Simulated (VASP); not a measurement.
Calculation: PBE GGA, VASP's PBE PAW potentials (set 64) (plane waves; VASP).

The input files of a VASP run:

**INCAR**
```
LMAXMIX = 6   ! l cut-off of mixed one-centre charges
GGA = PE   ! PBE
ISMEAR = 0
LWAVE = F
LCHARG = F
ENCUT = 400
PREC = Accurate
NELM = 100   ! most electronic steps
ICHARG = 11   ! fixed density
LORBIT = 11   ! lm-projected
LREAL = F
EDIFF = 1E-7   ! SCF stop (eV)
ALGO = Normal   ! blocked Davidson
SIGMA = 0.05   ! width (eV)
SYSTEM = PtTe
LASPH = T   ! aspherical one-centre terms
```

**KPOINTS**
```
k-points along high-symmetry lines
10
Line-mode
Reciprocal
  0.000000   0.000000   0.000000 ! GAMMA
  0.500000  -0.000000   0.000000 ! M

  0.500000  -0.000000   0.000000 ! M
  0.333333   0.333333   0.000000 ! K

  0.333333   0.333333   0.000000 ! K
  0.000000   0.000000   0.000000 ! GAMMA

  0.000000   0.000000   0.000000 ! GAMMA
  0.000000   0.000000   0.500000 ! A

  0.000000   0.000000   0.500000 ! A
  0.500000  -0.000000   0.500000 ! L

  0.500000  -0.000000   0.500000 ! L
  0.333333   0.333333   0.500000 ! H

  0.333333   0.333333   0.500000 ! H
  0.000000   0.000000   0.500000 ! A

  0.500000  -0.000000   0.500000 ! L
  0.500000  -0.000000   0.000000 ! M

  0.333333   0.333333   0.500000 ! H
  0.333333   0.333333   0.000000 ! K
```

**POSCAR**
```
PtTe
1.0
  4.1236789529   0.0000000000   0.0000000000
 -2.0618394764   3.5712104305   0.0000000000
  0.0000000000   0.0000000000   7.3886788220
Pt Te
2 2
Cartesian
 -0.0000020618   2.3808081441   0.0727078794
  2.0618415383   1.1904022864   3.7670472904
 -0.0000020618   2.3808081441   2.6980466788
  2.0618415383   1.1904022864   6.3923860898
```

POTCAR, in this order: Pt Te (PBE.64 set). Program: vasp_std. Read from the step before: CHGCAR.

What VASP printed:

### OSZICAR
```
       N       E                     dE             d eps       ncg     rms          rms(c)
DAV:   1     0.151380576772E+03    0.15138E+03   -0.12069E+04  3600   0.112E+03
DAV:   2    -0.119224718669E+02   -0.16330E+03   -0.15496E+03  4524   0.222E+02
DAV:   3    -0.190090581816E+02   -0.70866E+01   -0.69295E+01  4332   0.477E+01
DAV:   4    -0.191463481146E+02   -0.13729E+00   -0.13712E+00  4676   0.724E+00
DAV:   5    -0.191482092190E+02   -0.18611E-02   -0.18608E-02  4216   0.761E-01
DAV:   6    -0.191482709752E+02   -0.61756E-04   -0.61753E-04  4832   0.122E-01
DAV:   7    -0.191482726919E+02   -0.17167E-05   -0.17164E-05  4320   0.168E-02
DAV:   8    -0.191482727443E+02   -0.52432E-07   -0.52367E-07  3196   0.271E-03
   1 F= -.19148273E+02 E0= -.19146792E+02  d E =-.296101E-02
```

OUTCAR:
```
 val. band max:        6.1522459592   @ k =   0.4630   0.0741   0.5000

 cond. band min:       6.1757396216   @ k =   0.2963   0.2963   0.0000



 k-point     1 :       0.0000    0.0000    0.0000
  band No.  band energies     occupation
      1      -6.6138      2.00000
      2      -5.8443      2.00000
      3       0.4478      2.00000
      4       1.1676      2.00000
      5       1.5093      2.00000
      6       1.5094      2.00000
      7       1.8190      2.00000
      8       1.8191      2.00000
      9       3.2776      2.00000
     10       3.2776      2.00000
     11       3.4420      2.00000
     12       3.4826      2.00000
     13       3.4826      2.00000
     14       7.1129      0.00000
     15       7.1129      0.00000
     16       7.8157      0.00000
     17       8.3871      0.00000
     18       8.7657      0.00000
     19       8.7657      0.00000
     20       9.8102      0.00000

 k-point     2 :       0.0556    0.0000    0.0000
  band No.  band energies     occupation
      1      -6.5923      2.00000
      2      -5.8299      2.00000
      3       0.4698      2.00000
      4       1.1807      2.00000
      5       1.4778      2.00000
      6       1.5156      2.00000
      7       1.7992      2.00000
      8       1.8321      2.00000
      9       3.2605      2.00000
     10       3.2759      2.00000
     11       3.3872      2.00000
     12       3.4863      2.00000
     13       3.5370      2.00000
     14       6.9342      0.00000
     15       7.0477      0.00000
     16       7.7591      0.00000
     17       8.2599      0.00000
     18       8.7289      0.00000
     19       8.8450      0.00000
     20       9.9748      0.00000

 k-point     3 :       0.1111    0.0000    0.0000
  band No.  band energies     occupation
      1      -6.5288      2.00000
      2      -5.7884      2.00000
      3       0.5323      2.00000
      4       1.2154      2.00000
      5       1.3935      2.00000
      6       1.5325      2.00000
...
```

The density is held fixed in this step, so its total energy and stress have no physical meaning. Unless said otherwise, spin-orbit coupling is left out, though it shifts the bands of the heavy elements here.

This PtTe is a metal: the number of filled bands changes from k-point to k-point. The "val. band max" and "cond. band min" lines only give the levels nearest the Fermi level on this path, not the edges of a gap.

The structure was generated: PtTe was put into the wurtzite type (P6_3mc), which need not be its known phase. It was relaxed first, which changed the volume by -14 %.
